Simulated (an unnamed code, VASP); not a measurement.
## Si2Ni in two plane-wave programs

Wanted: the spread between two codes on one cell, functional and k mesh. The structure shown is the end of the unnamed-code relaxation below.

Method: plane waves, with VASP 6.6.1 beside it; PBEsol, in the unnamed code.

**1. The structure**

The structure is tetragonal, space group I4/mmm (No. 139). Conventional cell: a = 3.828 Å, b = 3.828 Å, c = 5.337 Å, α = 90.00°, β = 90.00°, γ = 90.00°. Nearest to Ni lie 8 Si at 2.33 Å. Nearest to Si lie 4 Ni at 2.33 Å. Farther neighbours are not listed.

**2. The unnamed code: relaxation, PBEsol**

The unnamed code runs on its PAW soft_1 files.

This run makes the geometry at which the two programs are then compared.

input.yaml

```yaml
crystal:
  lattice:
    - [3.8214427825, 0.0, 0.0]
    - [0.0, 3.8214427825, 0.0]
    - [0.0, 0.0, 5.33695041]
  atoms:
    - { symbol: Ni, position: [0.0, 0.0, 0.0] }
    - { symbol: Ni, position: [0.5, 0.5, 0.5] }
    - { symbol: Si, position: [0.5, 0.0, 0.25] }
    - { symbol: Si, position: [0.5, 0.0, 0.75] }
    - { symbol: Si, position: [0.0, 0.5, 0.75] }
    - { symbol: Si, position: [0.0, 0.5, 0.25] }
kpoints:
  mp_grid: { grid: [11, 11, 8] }
scf:
  occupations: { method: fermi_dirac, width: 0.05 }
hamiltonian:
  xc: pbesol
  pseudopotentials: { kind: paw, paw: { folder: soft_1 }, xc_functional: pbe }
basis:
  ecutwfc: 600
output:
  forces: true
  stress: true
relax:
  f_tol: 0.005
  max_steps: 70
  cell: { stress_tol: 0.02, p_target: 0, fix: [c, alpha, beta, gamma] }
```

On the command line:

```console
$ dft run input.yaml --threads 4 --pin off --max-ram 10240MiB --backend cpu --events-out ev --progress --plain --runs-dir out
```

Numbers of over 12 decimals in the logs are rounded to 6 here.

Log:

```text
Engine: dft, aarch64-unknown-linux-gnu
Pseudopotentials: kind: paw
Pseudopotential: Ni, paw, valence charge 18, recommended cutoff 420 eV (normal), soft_1/Ni.paw
Pseudopotential: Si, paw, valence charge 4, recommended cutoff 420 eV (normal), soft_1/Si.paw
Functional definition: PBEsol
  exchange = pbesol_x
  correlation = pbesol_c
Crystal: 6 atoms, lattice volume = 77.938 Å³
Basis set: ecut = 600 eV, 2605 PW (Γ), exchange–correlation on 64×64×90 points (8 copies of the dense FFT grid, shifted against one another)
Bands: 32, of which v1, the nominal top of the filled ones, is band 26 counted from 1 (25 counted from 0)
Symmetry: 32 space group operations
Space group: I4/mmm (ITA 139), of the structure as read, at distance tolerance 4.3e-5 Å
k-points: 105 of 968
Non-local potential: Ni, projectors of the file, l = 0: 3, l = 1: 2, l = 2: 3, l = 3: 1
Non-local potential: Si, projectors of the file, l = 0: 2, l = 1: 2, l = 2: 1
PAW form: soft (Blöchl's): semilocal exchange-correlation on the pseudo side does not see the compensation charge
PAW frozen core: Ni, regenerated for the run's functional, and the local potential with it (the file was generated under x = pbe(κ = 0.804, μ = 0.219515), c = pbe(β = 0.066725))
PAW frozen core: Si, regenerated for the run's functional, and the local potential with it (the file was generated under x = pbe(κ = 0.804, μ = 0.219515), c = pbe(β = 0.066725))
PAW one-centre angular grid: Ni, 590 points (default); XC on 64 Gauss nodes
PAW one-centre angular grid: Si, 110 points (default); XC on 64 Gauss nodes
Initial density: superposition of atomic densities (chi_scale 0.1, normalization cell, long waves kept (reshape's long-wave potential 0.00 eV rms))
Initial wavefunctions: pseudopotential atomic-orbital guess
Functional: x = pbesol(κ = 0.804, μ = 0.123457), c = pbesol(β = 0.046)
SCF iter   1: F=—  HF=-14100.378413 eV  |F-HF|=—  |Δ(HF+E_count)|=         —  Δρ=8.38e-2  dr2=7.38e0  ethr=3.10e-3  ⟨swp⟩=6.6  Hψ=16200  notcnv=0  defer=1
preconditioner: auto → Kerker (q_TF=auto, 2.550 Å⁻¹)  [metal: Δε(μ)=0.031 eV  Ē_g=8.113 eV  σ=0.050 eV  W_gap=0.15  n_scr=20 (ndim 8)  ℏωp=25.2 eV  f_vac=0.000  D(μ)=1.27/eV (n_scr^D=6)]
SCF iter   2: F=—  HF=-14099.351251 eV  |F-HF|=—  |Δ(HF+E_count)|=    1.03e0  Δρ=3.85e-2  dr2=2.05e0  ethr=3.10e-3  ⟨swp⟩=2.3  Hψ=5550  notcnv=0  defer=74
SCF iter   3: F=—  HF=-14098.747720 eV  |F-HF|=—  |Δ(HF+E_count)|=   6.04e-1  Δρ=2.61e-2  dr2=5.49e-1  ethr=3.10e-3  ⟨swp⟩=2.4  Hψ=5712  notcnv=0  defer=74
SCF iter   4: F=—  HF=-14098.663174 eV  |F-HF|=—  |Δ(HF+E_count)|=   8.45e-2  Δρ=1.02e-2  dr2=5.95e-2  ethr=1.06e-3  ⟨swp⟩=2.7  Hψ=5695  notcnv=0  defer=46
SCF iter   5: F=—  HF=-14098.663504 eV  |F-HF|=—  |Δ(HF+E_count)|=   3.31e-4  Δρ=6.24e-3  dr2=2.61e-2  ethr=1.14e-4  ⟨swp⟩=2.2  Hψ=5141  notcnv=0  defer=40
SCF iter   6: F=—  HF=-14098.662439 eV  |F-HF|=—  |Δ(HF+E_count)|=   1.07e-3  Δρ=3.06e-3  dr2=6.53e-3  ethr=5.02e-5  ⟨swp⟩=1.0  Hψ=3320  notcnv=0  defer=40
SCF iter   7: F=—  HF=-14098.661823 eV  |F-HF|=—  |Δ(HF+E_count)|=   6.16e-4  Δρ=4.26e-4  dr2=1.48e-4  ethr=1.26e-5  ⟨swp⟩=1.0  Hψ=3384  notcnv=0  defer=40
SCF iter   8: F=—  HF=-14098.661841 eV  |F-HF|=—  |Δ(HF+E_count)|=   1.75e-5  Δρ=3.41e-5  dr2=1.09e-6  ethr=2.84e-7  ⟨swp⟩=2.2  Hψ=5393  notcnv=0  defer=40
SCF iter   9: F=—  HF=-14098.661908 eV  |F-HF|=—  |Δ(HF+E_count)|=   6.68e-5  Δρ=7.90e-6  dr2=4.21e-8  ethr=1.92e-10  ⟨swp⟩=3.7  Hψ=15161  notcnv=0
SCF iter  10: F=-14098.661908 eV  HF=-14098.661908 eV  |F-HF|=1.82e-11  |Δ(HF+E_count)|=  5.06e-10  Δρ=9.49e-7  dr2=3.43e-10  ethr=8.09e-11  ⟨swp⟩=2.0  Hψ=11200  notcnv=0
SCF 1 converged in 10 iterations: F = -14098.661908 eV  dr2 = 3.43e-10
  greatest PAW one-centre occupation: 1.000 electrons in one spin orbital (limit 2), on the Ni atom at site 1 (counted from 0), in its partial waves of l = 1
relax step   1: F+E_penalty+E_count = -14098.66190778 eV  Δ(F+E_penalty+E_count) = +0.000e0 eV  max|allowed force component| = 2.660e-17 eV/Å  Δτ_max = 0.0000 Å  P = +0.667 GPa  Ω = 77.938 Å³  fix = [c, alpha, beta, gamma]  reactions: c +0.902 GPa  (10 SCF iters, dr2 threshold 1.00e-7 eV, accepted)
[...]
relax step   2: F+E_penalty+E_count = -14098.66221774 eV  Δ(F+E_penalty+E_count) = -3.100e-4 eV  max|allowed force component| = 4.626e-18 eV/Å  Δτ_max = 0.0000 Å  P = +0.399 GPa  Ω = 78.066 Å³  energy of the carried Pulay correction = -1.626e-5 eV  fix = [c, alpha, beta, gamma]  reactions: c +0.661 GPa  (6 SCF iters, dr2 threshold 6.00e-7 eV, accepted)
[...]
relax step   3: F+E_penalty+E_count = -14098.66230496 eV  Δ(F+E_penalty+E_count) = -8.722e-5 eV  max|allowed force component| = 3.238e-17 eV/Å  Δτ_max = 0.0000 Å  P = +0.145 GPa  Ω = 78.188 Å³  energy of the carried Pulay correction = -3.181e-5 eV  fix = [c, alpha, beta, gamma]  reactions: c +0.434 GPa  (6 SCF iters, dr2 threshold 1.80e-7 eV, accepted)
[...]
relax step   4: F+E_penalty+E_count = -14098.66233642 eV  Δ(F+E_penalty+E_count) = -3.146e-5 eV  max|allowed force component| = 2.429e-17 eV/Å  Δτ_max = 0.0000 Å  P = +0.145 GPa  Ω = 78.188 Å³  fix = [c, alpha, beta, gamma]  reactions: c +0.434 GPa  stress off target by 7.13e-4 GPa on what of the cell is left free  SCF on the basis re-selected at this cell (its energy is not comparable with the rows above)  (6 SCF iters)
basis re-selected at this cell: Δ(F+E_penalty+E_count) = -3.146e-5 eV, ΔP = -0.000 GPa vs the last step (what re-selecting the basis moved, of the pressure what is left beyond the Pulay correction that the steps carried, after the strain that the cell walked since its last selection, with what the two solves' SCF thresholds leave and, on support functions, any second-order correction that the steps lacked; it is no m [...]
SCF converged after 6 iterations
Free energy (F): -14098.662336 eV
Harris-Foulkes:  -14098.662336 eV  (|F-HF|=0.00e0)
Internal energy: -14098.648761 eV  (E = F + TS)
E sigma→0 (E₀):  -14098.655549 eV
Entropy (-TS):   -0.013576 eV (-2.263 meV/atom)
Fermi energy:    13.291649 eV
--- Per-component energies (eV) ---
  E_band       = -688.017111
  E_kinetic    = 859.986243
  E_local      = -8386.933986  (includes V_loc(G=0)·N_el)
  E_nonlocal   = -149.621593
  E_hartree    = 4337.094436
  E_xc         = -457.101611
  E_vxc        = -494.210845  (∫ρ·V_xc dr)
  E_paw        = -5229.476059  (= ΣΔE_a)
  E_vpaw       = -1191.426653  (= ΣTr[D̂ρ^β])
  E_aug_tail   = 0.000557  (compensation charges beyond the density's cutoff)
  E_ewald      = -5073.117569
  E_core_change = 0.520821  (= ΣΔE_core)
  E_smearing   = -0.013576  (= −TS)
  E_closure    = 0.000000  (closes the sum)
  Σ components = -14098.662336   (vs F -14098.662336, Δ=0.00e0)
--- Forces (eV/Å), atoms counted from 1 ---
  atom   1  Ni    -0.00000000     0.00000000     0.00000000
  atom   2  Ni    -0.00000000    -0.00000000     0.00000000
  atom   3  Si    -0.00000000    -0.00000000    -0.00000000
  atom   4  Si    -0.00000000    -0.00000000     0.00000000
  atom   5  Si    -0.00000000    -0.00000000     0.00000000
  atom   6  Si    -0.00000000    -0.00000000    -0.00000000
  max |Σ_I F_I| component: 2.08e-17 eV/Å
--- Stress (GPa, compression-positive) ---
        0.000713       0.000000       0.000000
       -0.000000       0.000713       0.000000
        0.000000       0.000000       0.433648
  P = ⅓ Tr σ = 0.1450 GPa (1.450 kbar)
--- Relaxed structure (3 steps of the walk, 3 accepted, 1 SCFs on fresh bases) ---
  F+E_penalty+E_count = -14098.66233642 eV   max|allowed force component| = 2.429e-17 eV/Å   (the final SCF, on the basis selected at the relaxed cell)
  cell:  # Å, volume = 78.1881 Å³
    - [3.827575, 0, 0.0]
    - [0, 3.827575, 0.0]
    - [0.0, 0.0, 5.33695041]
  atoms:
    - { symbol: Ni, position: [0, 0, 0] }
    - { symbol: Ni, position: [0.5, 0.5, 0.5] }
    - { symbol: Si, position: [0.5, 0, 0.25] }
    - { symbol: Si, position: [0.5, 0, 0.75] }
    - { symbol: Si, position: [0, 0.5, 0.75] }
    - { symbol: Si, position: [0, 0.5, 0.25] }
```

Wall time 26 s (4 threads of Arm Neoverse V1, shared host); peak memory 0.66 GiB.

**3. VASP: single point, PBEsol**

The same cell, functional, mesh and smearing now go to VASP, with its own data sets.

Lines of VASP's logs that name or quote its potential files are left out.

INCAR

```
SYSTEM = Si2Ni
PREC = Accurate
ENCUT = 600
EDIFF = 1E-06
NELM = 120
ISMEAR = -1
SIGMA = 0.05
LREAL = .FALSE.
ALGO = Normal
GGA = PS
NBANDS = 24
LASPH = .TRUE.
LORBIT = 11
LWAVE = .FALSE.
LCHARG = .FALSE.
ISIF = 2
GGA_COMPAT = .FALSE.
KPAR = 2
```

POSCAR

```
Si2Ni
1.0
    3.8275745270      0.0000000000      0.0000000000
    0.0000000000      3.8275745270      0.0000000000
    0.0000000000      0.0000000000      5.3369504100
Ni Si
2 4
Direct
    0.0000000000      0.0000000000      0.0000000000
    0.5000000000      0.5000000000      0.5000000000
    0.5000000000      0.0000000000      0.2500000000
    0.5000000000      0.0000000000      0.7500000000
    0.0000000000      0.5000000000      0.7500000000
    0.0000000000      0.5000000000      0.2500000000
```

KPOINTS

```
Automatic mesh
0
Gamma
11 11 8
0 0 0
```

Potentials, in the order of the species: Ni and Si (PBE family, release 64).

On the command line:

```console
$ mpirun -np 2 vasp_std
```

Log:

```text
[banner, memory and clock lines left out]
running    2 mpi-ranks, on    1 nodes
 distrk:  each k-point on    1 cores,    2 groups
 distr:  one band on    1 cores,    1 groups

 POSCAR found type information on POSCAR NiSi
 POSCAR found :  2 types and       6 ions
|                                                                             |
|               ----> ADVICE to this user running VASP <----                  |
|                                                                             |
|     You enforced a specific xc type in the INCAR file but a different       |
|     [... a line on the potential file left out ...]
|     I HOPE YOU KNOW WHAT YOU ARE DOING!                                     |
|                                                                             |

 LDA part: xc-table for (Slater+PW92), standard interpolation
 POSCAR, INCAR and KPOINTS ok, starting setup
 FFT: planning ... GRIDC
 FFT: planning ... GRID_SOFT
 FFT: planning ... GRID
 WAVECAR not read
 entering main loop
       N       E                     dE             d eps       ncg     rms          rms(c)
DAV:   1     0.205595093166E+03    0.20560E+03   -0.17041E+04  5040   0.175E+03
DAV:   2    -0.264750252443E+02   -0.23207E+03   -0.22344E+03  5088   0.338E+02
DAV:   3    -0.420729840324E+02   -0.15598E+02   -0.15205E+02  6504   0.983E+01
DAV:   4    -0.425203688501E+02   -0.44738E+00   -0.44610E+00  6032   0.160E+01
DAV:   5    -0.425366908774E+02   -0.16322E-01   -0.16315E-01  6864   0.303E+00    0.244E+01
DAV:   6    -0.519836063296E+02   -0.94469E+01   -0.14064E+02  6168   0.208E+02    0.360E+01
DAV:   7    -0.382709133966E+02    0.13713E+02   -0.35574E+01  5912   0.126E+02    0.755E+00
DAV:   8    -0.381065436803E+02    0.16437E+00   -0.85558E+00  7552   0.377E+01    0.445E+00
DAV:   9    -0.379700163001E+02    0.13653E+00   -0.94085E-01  7168   0.147E+01    0.969E-01
DAV:  10    -0.379672321478E+02    0.27842E-02   -0.20439E-02  7336   0.192E+00    0.534E-01
DAV:  11    -0.379651198942E+02    0.21123E-02   -0.44729E-03  6232   0.406E-01    0.993E-02
DAV:  12    -0.379651841830E+02   -0.64289E-04   -0.36369E-04  7056   0.257E-01    0.804E-02
DAV:  13    -0.379651583101E+02    0.25873E-04   -0.24138E-04  7016   0.290E-01    0.220E-02
DAV:  14    -0.379651578378E+02    0.47227E-06   -0.21362E-05  7048   0.689E-02    0.347E-03
DAV:  15    -0.379651579079E+02   -0.70071E-07   -0.45007E-07  3864   0.700E-03
   1 F= -.37965158E+02 E0= -.37958450E+02  d E =-.134156E-01
```

From OUTCAR (step 3):

```text
ion  position               nearest neighbor table
   1  0.000  0.000  0.000-   3 2.33   4 2.33   5 2.33   6 2.33   5 2.33   6 2.33   3 2.33   4 2.33

  LATTYP: Found a simple tetragonal cell.
 ALAT       =     3.8275745270
 C/A-ratio  =     1.3943426502

 Subroutine GETGRP returns: Found 16 space group operations
 (whereof 16 operations were pure point group operations)

The static configuration has the point symmetry D_4h.

 Found    105 irreducible k-points:

   k-points           NKPTS =    105   k-points in BZ     NKDIM =    105   number of bands    NBANDS=     24

   dimension x,y,z NGX =    32 NGY =   32 NGZ =   48
   dimension x,y,z NGXF=    64 NGYF=   64 NGZF=   96

   ENCUT  =  600.0 eV  44.10 Ry    6.64 a.u.   7.64  7.64 10.66*2*pi/ulx,y,z

   NELECT =      36.0000    total number of electrons

 k-points in reciprocal lattice and weights: Automatic mesh
   0.00000000  0.00000000  0.00000000       0.001
   0.09090909  0.00000000  0.00000000       0.004
   0.18181818  0.00000000  0.00000000       0.004
   0.27272727  0.00000000  0.00000000       0.004
   0.36363636  0.00000000  0.00000000       0.004
   0.45454545  0.00000000  0.00000000       0.004
   0.09090909  0.09090909  0.00000000       0.004
   0.18181818  0.09090909  0.00000000       0.008
   0.27272727  0.09090909  0.00000000       0.008
[...]
0.45454545  0.36363636  0.50000000       0.008
   0.45454545  0.45454545  0.50000000       0.004

 average (electrostatic) potential at core
       1 -82.0212       2 -82.0212       3 -79.4991       4 -79.4991       5 -79.4991
       6 -79.4991

 E-fermi :  10.5092

 k-point     1 :       0.0000    0.0000    0.0000
  band No.  band energies     occupation
    ...
     13       6.9550      2.00000
     14       7.0348      2.00000
     15       7.3436      2.00000
     16      10.0416      1.99983
     17      10.3269      1.94908
     18      11.7850      0.00000
     19      12.1187      0.00000
     20      12.3007      0.00000
     21      12.3007      0.00000
     22      12.6989      0.00000
    ...

 k-point     2 :       0.0909    0.0000    0.0000
  band No.  band energies     occupation
    ...
     13       6.9538      2.00000
     14       7.2672      2.00000
     15       7.4054      2.00000
     16      10.1901      1.99662
     17      10.2359      1.99158
     18      11.1477      0.00001
     19      11.6444      0.00000
     20      12.0593      0.00000
     21      12.3271      0.00000
     22      12.6357      0.00000
    ...

 k-point     3 :       0.1818    0.0000    0.0000
  band No.  band energies     occupation
    ...
     14       7.4984      2.00000
     15       7.5931      2.00000
     16       9.7158      2.00000
     17       9.9000      1.99999
     18      10.4594      1.45998
     19      11.6031      0.00000
     20      12.2215      0.00000
     21      12.4100      0.00000
     22      12.9669      0.00000
     23      13.6906      0.00000
    ...

  Total        0.0499966      0.0499966      0.2588189      0.0000000      0.0000000      0.0000000
  in kB        1.0244959      1.0244959      5.3035433      0.0000000      0.0000000      0.0000000
  external PRESSURE =       2.4508450 kB  Pullay stress =       0.0000000 kB

  energy-cutoff  :      600.00
  volume of cell :       78.19
      direct lattice vectors                 reciprocal lattice vectors
     3.827574527  0.000000000  0.000000000     0.261262059  0.000000000  0.000000000
     0.000000000  3.827574527  0.000000000     0.000000000  0.261262059  0.000000000
     0.000000000  0.000000000  5.336950410     0.000000000  0.000000000  0.187372923

 POSITION                                       TOTAL-FORCE (eV/Angst)
 -----------------------------------------------------------------------------------
      0.00000      0.00000      0.00000         0.000000      0.000000     -0.000000
      1.91379      1.91379      2.66848        -0.000000     -0.000000      0.000000
      1.91379      0.00000      1.33424         0.000000      0.000000     -0.000000
      1.91379      0.00000      4.00271         0.000000      0.000000     -0.000000
      0.00000      1.91379      4.00271         0.000000      0.000000     -0.000000
      0.00000      1.91379      1.33424         0.000000      0.000000     -0.000000
 -----------------------------------------------------------------------------------
    total drift:                                0.000000      0.000000     -0.000000

  FREE ENERGIE OF THE ION-ELECTRON SYSTEM (eV)
  ---------------------------------------------------
  free  energy   TOTEN  =       -37.9651579079 eV

  energy  without entropy=      -37.9517423456  energy(sigma->0) =      -37.95845013

 total charge
# of ion       s       p       d       tot
------------------------------------------
    1        0.570   0.822   8.463   9.854
    2        0.570   0.822   8.463   9.854
    3        0.738   0.850   0.000   1.588
    4        0.738   0.850   0.000   1.588
    5        0.738   0.850   0.000   1.588
    6        0.738   0.850   0.000   1.588
--------------------------------------------------
tot          4.094   5.043  16.925  26.062

[... 3 further parts left out ...]
```

This run has no spin polarisation, so a moment on Ni, if there is one, isn't seen.

**4. Side by side**

Known differences besides the potentials themselves: the data sets hold 52 valence electrons in the unnamed code (on its PAW soft_1 files) and 36 in VASP; the unnamed code makes its cores anew for this functional, VASP keeps those of its PBE data sets; the unnamed code's pressure holds a Pulay correction, VASP's none. Total energies have different zeros and are not compared.

The two programs side by side:

```
      quantity  unnamed  VASP  difference
pressure (GPa)    0.15  0.25       -0.10
```

**5. Results**

| Property | Result |
| --- | --- |
| difference in pressure (single point, PBEsol) | -0.10 GPa |

**Reading.** The difference in pressure is -0.10 GPa (single point, PBEsol), within the 1 GPa picked in this series as the mark of a large difference. The data sets hold unlike numbers of valence electrons (52 in the unnamed code and 36 in VASP), so part of the differences may come from the potentials. How closely two codes agree says nothing of how well the functional describes the real material.

[Lines on the potential files, build, host, timing and source positions are cut from VASP's logs without a mark.]

[Logs are printed without paths, hosts, clocks, repeated set-up lines and the standing remarks that a program may print on its own settings, such as how far it seeks lower states.]

[Hosts, paths, dates, database ids (printed as entryN), source tags and the programs' standing remarks are cut or masked in the printed files.]

[VASP runs that did not converge can be left out without a line of their own.]
